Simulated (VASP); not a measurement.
# AlBrCl₂: screened Coulomb integrals of an active space by constrained RPA: how much room the molecule needs

AlBrCl₂, molecule in box, 4 atoms in the cell. PBE, constrained RPA for the effective Coulomb interaction; PAW potentials Cl_GW, Al_GW, Br_GW (PBE set).

| Room added around the molecule (Å) | Empty bands asked for | Screened Coulomb integral, mean over all pairs of target states (eV) | Bare Coulomb integral, mean over all pairs (eV) | Screened exchange between different states, mean (eV) | Bare exchange between different states, mean (eV) |
|---|---|---|---|---|---|
| 5 | 144 | 5.32 | 7.16 | 0.09 | 0.12 |
| 7 | 286 | 5.63 | 6.98 | 0.10 | 0.13 |
| 9 | 499 | 5.75 | 6.94 | 0.10 | 0.14 |
| 11 | 797 | 5.77 | 6.90 | 0.10 | 0.14 |

## Input of the first row

INCAR.step1:
```
ENCUT = 350
PREC = Accurate
ISMEAR = -1
SIGMA = 0.02
LASPH = True
EDIFF = 1E-7
GGA = PE
ALGO = Normal
NELM = 150
LWAVE = True
LCHARG = False
```

INCAR.step2, as INCAR.step1 but for:
```
- NELM = 150
+ NELM = 40
+ NELMIN = 12
+ NBANDS = 156
+ LOPTICS = True
```

INCAR.step3:
```
ENCUT = 350
PREC = Accurate
ISMEAR = -1
SIGMA = 0.02
LASPH = True
GGA = PE
ALGO = CRPA
NBANDS = 160
ENCUTGW = 80
PRECFOCK = Fast
LOCALIZED_BASIS = BLOCH
LWAVE = False
LCHARG = False
NCRPA_BANDS = 12 13
NTARGET_STATES = 12 13
```

KPOINTS:
```
k-points
0
Gamma
  1 1 1
```

POSCAR:
```
AlBrCl2
1.0
    7.1300000000      0.0000000000      0.0000000000
    0.0000000000      7.9600000000      0.0000000000
    0.0000000000      0.0000000000      8.4600000000
Cl Al Br
2 1 1
Direct
    0.4972300100      0.5737374400      0.7045331000
    0.6492075700      0.3138630700      0.3838002300
    0.5023492300      0.5210113100      0.4649349800
    0.3507924300      0.6861369300      0.2954669000
```

Commands (each step's output is kept before the next begins):
```
cat potpaw_PBE.64/Cl_GW/POTCAR potpaw_PBE.64/Al_GW/POTCAR potpaw_PBE.64/Br_GW/POTCAR > POTCAR
cp INCAR.step1 INCAR
mpirun -np 8 vasp_std > vasp.out
cp INCAR.step2 INCAR
mpirun -np 8 vasp_std > vasp.out
cp INCAR.step3 INCAR
mpirun -np 8 vasp_std > vasp.out
```

VASP 6.6.1 took 14 s on 8 cores (Intel Xeon Platinum 8488C (Sapphire Rapids)), a shared host.
